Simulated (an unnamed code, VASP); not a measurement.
# TiSe2 (1T-TiSe2 monolayer): VASP beside the unnamed code

Aim: how closely do two programs agree when they are given the same cell, functional and k mesh?

Main program and level: unnamed code; plane waves, with VASP 6.6.1 beside it; band structure at PBE with D3(BJ), spin-orbit coupling and single point at PBE with D3(BJ).

### Step 1. Starting point

The cell holds 3 atoms: 1 Ti and 2 Se. Cell: a = 3.462 Å, b = 3.462 Å, c = 22.000 Å, α = 90.0°, β = 90.0°, γ = 120.0°. Vacuum lies along c.

### Step 2. VASP: band structure, PBE with D3(BJ), spin-orbit coupling

Levels along a path test the potential and the projectors away from the mesh points.

Lines of VASP's logs that name or quote its potential files are left out.

Input file INCAR:

```
SYSTEM = TiSe2
PREC = Normal
ENCUT = 350
EDIFF = 1E-06
NELM = 120
ISMEAR = 0
SIGMA = 0.03
LREAL = .FALSE.
ALGO = Fast
GGA = PE
IVDW = 12
LNONCOLLINEAR = .TRUE.
MAGMOM = 0 0 0 0 0 0 0 0 0
NBANDS = 28
GGA_COMPAT = .FALSE.
LASPH = .TRUE.
LSORBIT = .TRUE.
LMAXMIX = 4
LWAVE = .FALSE.
LCHARG = .FALSE.
KPAR = 4
IDIPOL = 3
LDIPOL = .TRUE.
DIPOL = 0.5 0.5 0.5
```

Input file POSCAR:

```
TiSe2
1.0
    3.4617157883      0.0000000000      0.0000000000
   -1.7308578941      2.9979338133      0.0000000000
    0.0000000000      0.0000000000     22.0000000000
Ti Se
1 2
Direct
    0.0000000000      0.0000000000      0.5000000000
    0.3333333333      0.6666666667      0.4284213843
    0.6666666667      0.3333333333      0.5715786157
```

Input file KPOINTS:

```
Automatic mesh
0
Gamma
12 12 1
0 0 0
```

Input file KPOINTS_OPT:

```
Line mode
14
Line-mode
Reciprocal
  0.00000000   0.00000000   0.00000000 GAMMA
  0.50000000   0.00000000   0.00000000 M

  0.50000000   0.00000000   0.00000000 M
  0.33333333   0.33333333   0.00000000 K

  0.33333333   0.33333333   0.00000000 K
  0.00000000   0.00000000   0.00000000 GAMMA
```

The projector-augmented-wave data sets are Ti and Se (PBE family, release 64).

Run with:

```sh
$ mpirun -np 4 vasp_ncl
```

Numbers of over 12 decimals in the logs are rounded to 6 here.

The program printed:

```text
[banner, memory and clock lines left out]
running    4 mpi-ranks, on    1 nodes
 distrk:  each k-point on    1 cores,    4 groups
 distr:  one band on    1 cores,    1 groups

 POSCAR found type information on POSCAR TiSe
 POSCAR found :  2 types and       3 ions
 LDA part: xc-table for (Slater+PW92), standard interpolation
 POSCAR, INCAR and KPOINTS ok, starting setup
 FFT: planning ... GRIDC
 FFT: planning ... GRID_SOFT
 FFT: planning ... GRID
 WAVECAR not read
 entering main loop
       N       E                     dE             d eps       ncg     rms          rms(c)
DAV:   1     0.106278203377E+03    0.10628E+03   -0.39590E+03  1072   0.600E+02
DAV:   2    -0.245832007564E+01   -0.10874E+03   -0.10209E+03  1452   0.156E+02
DAV:   3    -0.204034716081E+02   -0.17945E+02   -0.17255E+02  1360   0.684E+01
DAV:   4    -0.210484234651E+02   -0.64495E+00   -0.64260E+00  1324   0.148E+01
DAV:   5    -0.210614084605E+02   -0.12985E-01   -0.12967E-01  1364   0.197E+00    0.157E+01
RMM:   6    -0.194539171347E+02    0.16075E+01   -0.11827E+01  1132   0.234E+01    0.743E+00
RMM:   7    -0.189352296533E+02    0.51869E+00   -0.25352E+00  1070   0.102E+01    0.828E+00
RMM:   8    -0.181030389755E+02    0.83219E+00   -0.15525E+00  1130   0.903E+00    0.163E+00
RMM:   9    -0.180932996885E+02    0.97393E-02   -0.13780E-01  1164   0.276E+00    0.948E-01
RMM:  10    -0.180855588625E+02    0.77408E-02   -0.28639E-02  1290   0.100E+00    0.255E-01
RMM:  11    -0.180844718154E+02    0.10870E-02   -0.75839E-03  1283   0.413E-01    0.122E-01
RMM:  12    -0.180846129191E+02   -0.14110E-03   -0.93580E-04  1235   0.169E-01    0.651E-02
RMM:  13    -0.180848400261E+02   -0.22711E-03   -0.52415E-04  1264   0.127E-01    0.357E-02
RMM:  14    -0.180849693313E+02   -0.12931E-03   -0.16330E-04  1234   0.806E-02    0.281E-02
RMM:  15    -0.180855104330E+02   -0.54110E-03   -0.55788E-04  1294   0.991E-02    0.281E-02
RMM:  16    -0.180856238042E+02   -0.11337E-03   -0.79453E-05  1193   0.586E-02    0.238E-02
RMM:  17    -0.180856511938E+02   -0.27390E-04   -0.25531E-05  1212   0.257E-02    0.938E-03
RMM:  18    -0.180857170083E+02   -0.65815E-04   -0.23339E-05  1238   0.239E-02    0.100E-02
RMM:  19    -0.180857300221E+02   -0.13014E-04   -0.37540E-06  1132   0.159E-02    0.352E-03
RMM:  20    -0.180857571026E+02   -0.27080E-04   -0.12156E-06  1015   0.595E-03    0.193E-03
RMM:  21    -0.180857777975E+02   -0.20695E-04   -0.21518E-06  1180   0.714E-03    0.925E-04
RMM:  22    -0.180857788487E+02   -0.10513E-05   -0.17501E-07   692   0.230E-03    0.815E-04
RMM:  23    -0.180857806095E+02   -0.17608E-05   -0.16266E-07   745   0.178E-03    0.349E-04
RMM:  24    -0.180857806660E+02   -0.56461E-07   -0.11987E-08   348   0.757E-04
   1 F= -.19015831E+02 E0= -.19015610E+02  d E =-.443202E-03  mag=    -0.0000     0.0000     0.0000
 Start KPOINTS_OPT (optional k-point list driver)
k-point batch [1-19\42]
       N       E                     dE             ncg
DAV:   1    -0.383003254387E+03   -0.54776E+04     1072
DAV:   2    -0.209794853190E+04   -0.17149E+04     1380
DAV:   3    -0.236719347760E+04   -0.26924E+03     1332
DAV:   4    -0.237819988622E+04   -0.11006E+02     1256
DAV:   5    -0.237846618386E+04   -0.26630E+00     1320
DAV:   6    -0.237847412946E+04   -0.79456E-02     1272
DAV:   7    -0.237847445074E+04   -0.32128E-03     1400
DAV:   8    -0.237847445739E+04   -0.66528E-05     1216
DAV:   9    -0.237847445765E+04   -0.25951E-06      888
[...]
k-point batch [39-42\42]
       N       E                     dE             ncg
DAV:   1     0.560146929821E+04   -0.18809E+03      224
DAV:   2     0.530845082641E+04   -0.29302E+03      240
DAV:   3     0.525758885366E+04   -0.50862E+02      340
DAV:   4     0.525436210887E+04   -0.32267E+01      276
DAV:   5     0.525422773740E+04   -0.13437E+00      284
DAV:   6     0.525422379405E+04   -0.39434E-02      292
DAV:   7     0.525422371226E+04   -0.81787E-04      292
DAV:   8     0.525422370723E+04   -0.50265E-05      308
DAV:   9     0.525422370719E+04   -0.42570E-07      212
```

OUTCAR, selected parts (step 2):

```text
ion  position               nearest neighbor table
   1  0.000  0.000  0.500-   2 2.54   3 2.54   2 2.54   3 2.54   3 2.54   2 2.54
   2  0.333  0.667  0.428-   1 2.54   1 2.54   1 2.54
   3  0.667  0.333  0.572-   1 2.54   1 2.54   1 2.54

  LATTYP: Found a hexagonal cell.
 ALAT       =     3.4617157883
 C/A-ratio  =     6.3552299915

 Subroutine GETGRP returns: Found 12 space group operations
 (whereof 12 operations were pure point group operations)

The static configuration has the point symmetry D_3d.

 Found     19 irreducible k-points:

   k-points           NKPTS =     19   k-points in BZ     NKDIM =     19   number of bands    NBANDS=     28

   dimension x,y,z NGX =    16 NGY =   16 NGZ =  108
   dimension x,y,z NGXF=    32 NGYF=   32 NGZF=  216

   ENCUT  =  350.0 eV  25.72 Ry    5.07 a.u.   5.28  5.28 33.56*2*pi/ulx,y,z

   NELECT =      16.0000    total number of electrons

 k-points in reciprocal lattice and weights: Automatic mesh
   0.00000000  0.00000000  0.00000000       0.007
   0.08333333  0.00000000  0.00000000       0.042
   0.16666667  0.00000000  0.00000000       0.042
   0.25000000  0.00000000  0.00000000       0.042
   0.33333333  0.00000000  0.00000000       0.042
   0.41666667  0.00000000  0.00000000       0.042
   0.50000000  0.00000000  0.00000000       0.021
   0.08333333  0.08333333  0.00000000       0.042
   0.16666667  0.08333333  0.00000000       0.083
[...]
0.33333333  0.25000000  0.00000000       0.083
   0.33333333  0.33333333  0.00000000       0.014

 dipolmoment           0.000000      0.000000     -0.000000 electrons x Angstroem

 average (electrostatic) potential at core
       1 -33.2725       2 -60.8024       3 -60.8024

 E-fermi :  -2.8591

 k-point     1 :       0.0000    0.0000    0.0000
  band No.  band energies     occupation
    ...
      8      -4.9097      1.00000
      9      -4.7805      1.00000
     10      -4.7805      1.00000
     11      -4.4152      1.00000
     12      -4.4152      1.00000
     13      -2.3038      0.00000
     14      -2.3038      0.00000
     15      -2.2998      0.00000
     16      -2.2998      0.00000
     17      -2.2688      0.00000
    ...

 k-point     2 :       0.0833    0.0000    0.0000
  band No.  band energies     occupation
    ...
     10      -4.8210      1.00000
     11      -4.1099      1.00000
     12      -4.1099      1.00000
     13      -3.0990      1.00000
     14      -3.0990      1.00000
     15      -2.7361      0.00000
     16      -2.7361      0.00000
     17      -2.2108      0.00000
     18      -2.2108      0.00000
     19      -1.7540      0.00000
    ...

 k-point     3 :       0.1667    0.0000    0.0000
  band No.  band energies     occupation
    ...
     12      -4.3645      1.00000
     13      -3.8404      1.00000
     14      -3.8404      1.00000
     15      -3.2142      1.00000
     16      -3.2142      1.00000
     17      -2.3353      0.00000
     18      -2.3353      0.00000
     19      -1.4492      0.00000
     20      -1.4492      0.00000
     21      -1.3623      0.00000
    ...

 Edisp (eV)   -0.93005

  Total       0.02119     0.02119    -0.03500     0.00000     0.00000     0.00000
  in kB       0.14873     0.14873    -0.24563     0.00000     0.00000     0.00000
  external pressure =        0.02 kB  Pullay stress =        0.00 kB

  energy-cutoff  :      350.00
  volume of cell :      228.32
      direct lattice vectors                 reciprocal lattice vectors
     3.461715788  0.000000000  0.000000000     0.288874091  0.166781534  0.000000000
    -1.730857894  2.997933813  0.000000000     0.000000000  0.333563068  0.000000000
     0.000000000  0.000000000 22.000000000     0.000000000  0.000000000  0.045454545

 POSITION                                       TOTAL-FORCE (eV/Angst)
 -----------------------------------------------------------------------------------
      0.00000      0.00000     11.00000        -0.000000      0.000000      0.000000
     -0.00000      1.99862      9.42527        -0.000000      0.000000      0.006942
      1.73086      0.99931     12.57473         0.000000      0.000000     -0.006942
 -----------------------------------------------------------------------------------
    total drift:                                0.000000      0.000000      0.000000

  FREE ENERGIE OF THE ION-ELECTRON SYSTEM (eV)
  ---------------------------------------------------
  free  energy   TOTEN  =       -19.0158314782 eV

  energy  without entropy=      -19.0153882760  energy(sigma->0) =      -19.01560988

 vacuum level on the upper side and lower side of the slab         2.322         2.322

 Spin-Orbit-Coupling matrix elements
 Ion:    1  E_soc:     -0.0036088
 Ion:    2  E_soc:     -0.0425914
 Ion:    3  E_soc:     -0.0425914

[... 3 further parts left out ...]
```

This run has no spin polarisation, although Ti can carry a moment. The data set Ti keeps the semicore shell frozen, which is cheaper and a little less accurate.

(Continued in part 2 of 2.)

[Lines on the potential files, build, host, timing and source positions are cut from VASP's logs without a mark.]

[Logs are printed without paths, hosts, clocks, repeated set-up lines and the standing remarks that a program may print on its own settings, such as how far it seeks lower states.]

[Hosts, paths, dates, database ids (printed as entryN), source tags and the programs' standing remarks are cut or masked in the printed files.]
